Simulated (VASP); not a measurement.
Here is a VASP 6.6.1 calculation.

File INCAR:

```
SYSTEM = SnCl4
PREC     = Accurate       ! precision mode
ENCUT    = 400            ! plane-wave cutoff, eV
EDIFF    = 1E-7           ! SCF threshold, eV
ISMEAR   = 0              ! smearing method
SIGMA    = 0.01           ! smearing width, eV
LREAL    = .FALSE.        ! projectors in reciprocal space
LASPH    = .TRUE.         ! aspherical terms in the spheres
NELM     = 100            ! most SCF steps
ALGO     = Normal         ! electronic algorithm
ISIF     = 2              ! what is computed and relaxed
LWAVE    = .FALSE.        ! write WAVECAR
LCHARG   = .FALSE.        ! write CHGCAR
GGA      = RP             ! functional
IVDW     = 12             ! dispersion correction
NBANDS   = 29             ! bands
ISYM     = 0
```

The input KPOINTS:

```
Automatic mesh
0
G
  1 1 1
  0 0 0
```

The input POSCAR:

```
SnCl4                                   
1.0
   14.2077045379      0.0000000000      0.0000000000
    0.0000000000     14.7077045379      0.0000000000
    0.0000000000      0.0000000000     15.2077045379
  Sn              Cl            
     1     4
Selective dynamics
Direct
     0.4999998462999997    0.5034009972999982    0.5000007000000011   F   F   F
     0.5321748219222450    0.3672477413263089    0.5702257524464829   T   T   T
     0.6212011807086898    0.6051159915574716    0.5259878776600664   T   T   T
     0.3604065126496332    0.5627956410751084    0.5535343261077115   T   T   T
     0.4862166701677517    0.4784329346108783    0.3502519166232981   T   T   T
```

Potentials or basis: VASP PAW PBE potentials, release 64 (Sn_d, Cl).

Run with:

```console
$ cat potpaw_PBE.64/Sn_d/POTCAR potpaw_PBE.64/Cl/POTCAR > POTCAR
$ mpirun -np 1 vasp_gam > vasp.out
```

**Question.** Predict the dispersion energy per atom.

**Answer.** -0.353 eV.

**Question.** What does it give for the largest force?

**Answer.** 0.070 eV/Å.

**Question.** Estimate the gap between the frontier levels.

**Answer.** 4.06 eV.

Forces on the atoms (eV/Å):
```
Sn   0.001  0.001  0.000
Cl  -0.014  0.060 -0.032
Cl  -0.052 -0.045 -0.012
Cl   0.060 -0.027 -0.025
Cl   0.006  0.010  0.069
```

Caveat: the PAW data sets were made with another functional, which shifts forces and pressure a little; spin-orbit coupling is left out, which moves the levels of the heavy elements. As with any semilocal functional, this RPBE gap is likely too small.

Run time: the RPBE+D3(BJ) single point behind this (5 atoms in its input) took 2.1 min of wall time on one MPI rank of Intel Xeon 6975P-C (Granite Rapids). The host was shared with other jobs.
